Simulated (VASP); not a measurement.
Calculation: exact exchange on PBE orbitals, VASP's PBE PAW potentials (set 64) (plane waves; VASP).

Input for VASP

### KPOINTS
```
Automatic mesh
0
G
 4 4 4
```

**POSCAR**
```
GaAs
1
    0.0000000000     2.7868200000     2.7868200000
    2.7868200000     0.0000000000     2.7868200000
    2.7868200000     2.7868200000     0.0000000000
Ga As
1 1
Direct
  0.0000000000   0.0000000000   0.0000000000
  0.2500000000   0.2500000000   0.2500000000
```

INCAR:
```
SYSTEM = GaAs
PREC = Normal
ENCUT = 500
EDIFF = 1E-8
NELM = 1
ALGO = Eigenval
LREAL = .FALSE.
LASPH = .TRUE.
ISMEAR = 0
SIGMA = 0.01
GGA = PE
LWAVE = .FALSE.
LCHARG = .FALSE.
AEXX = 1.0
ALDAC = 0.0
AGGAC = 0.0
LHFCALC = .TRUE.
PRECFOCK = Normal
ISYM = 3
```

POTCAR, in this order: Ga_d_GW As_GW (PBE.64 set). Program: vasp_std. Read from the step before: WAVECAR.

The resulting files:

### OUTCAR
```
 ion  position               nearest neighbor table
   1  0.000  0.000  0.000-   2 2.41   2 2.41   2 2.41   2 2.41
   2  0.250  0.250  0.250-   1 2.41   1 2.41   1 2.41   1 2.41
  LATTYP: Found a face centered cubic cell.
 ALAT       =     5.5736400000
 Subroutine PRICEL returns:
 Original cell was already a primitive cell.
 Subroutine GETGRP returns: Found 24 space group operations
The static configuration has the point symmetry T_d .
The dynamic configuration has the point symmetry T_d .
 Subroutine INISYM returns: Found 24 space group operations
 Subroutine IBZKPT returns following result:
 Found      8 irreducible k-points:

 Following reciprocal coordinates:
            Coordinates               Weight
  0.000000  0.000000  0.000000      1.000000
  0.250000  0.000000  0.000000      8.000000
  0.500000  0.000000  0.000000      4.000000
  0.250000  0.250000  0.000000      6.000000
  0.500000  0.250000  0.000000     24.000000
 -0.250000  0.250000  0.000000     12.000000
  0.500000  0.500000  0.000000      3.000000
 -0.250000  0.500000  0.250000      6.000000
 Subroutine IBZKPT_HF returns following result:
   k-points           NKPTS =      8   k-points in BZ     NKDIM =     64   number of bands    NBANDS=     13
   number of dos      NEDOS =    301   number of ions     NIONS =      2
   total plane-waves  NPLWV =  13824
   dimension x,y,z NGX =    24 NGY =   24 NGZ =   24
   dimension x,y,z NGXF=    48 NGYF=   48 NGZF=   48
   ions per type =               1   1
   PREC   = normal    normal or accurate (medium, high low for compatibility)
   ISTART =      1    job   : 0-new  1-cont  2-samecut
   ICHARG =      0    charge: 1-file 2-atom 10-const
   ISPIN  =      1    spin polarized calculation?
   LNONCOLLINEAR =      F non collinear calculations
   LSORBIT =      F    spin-orbit coupling
   INIWAV =      1    electr: 0-lowe 1-rand  2-diag
   ENCUT  =  500.0 eV  36.75 Ry    6.06 a.u.   7.19  7.19  7.19*2*pi/ulx,y,z
   NELM   =      1;   NELMIN=  2; NELMDL=  0     # of ELM steps
...
```

### OSZICAR
```
       N       E                     dE             d eps       ncg     rms          rms(c)
EIG:   1    -0.149017540503E+02   -0.14902E+02    0.00000E+00     0   0.000E+00
   1 F= -.14901754E+02 E0= -.14901754E+02  d E =-.509622E-28
```

OUTCAR:
```
------------------------ aborting loop because EDIFF is reached ----------------------------------------
  volume of cell :       43.29
      direct lattice vectors                 reciprocal lattice vectors
     0.000000000  2.786820000  2.786820000    -0.179415965  0.179415965  0.179415965
     2.786820000  0.000000000  2.786820000     0.179415965 -0.179415965  0.179415965
     2.786820000  2.786820000  0.000000000     0.179415965  0.179415965 -0.179415965
  FREE ENERGIE OF THE ION-ELECTRON SYSTEM (eV)
  ---------------------------------------------------
  free  energy   TOTEN  =       -14.9017540503 eV

  energy  without entropy=      -14.9017540503  energy(sigma->0) =      -14.90175405

  exchange ACFDT corr.  =         0.00000000  see jH, gK, PRB 81, 115126
```
(Selected blocks of OUTCAR.)

The energy is the Hartree–Fock expression evaluated once on PBE orbitals; it holds no correlation energy.

The compound is GaAs in the zinc blende structure. This cell is one point of a volume scan, at 0.96 of the reference volume. The k-mesh is coarse (spacing up to 0.49 per Å, 2π included), so the numbers may not be converged in it.
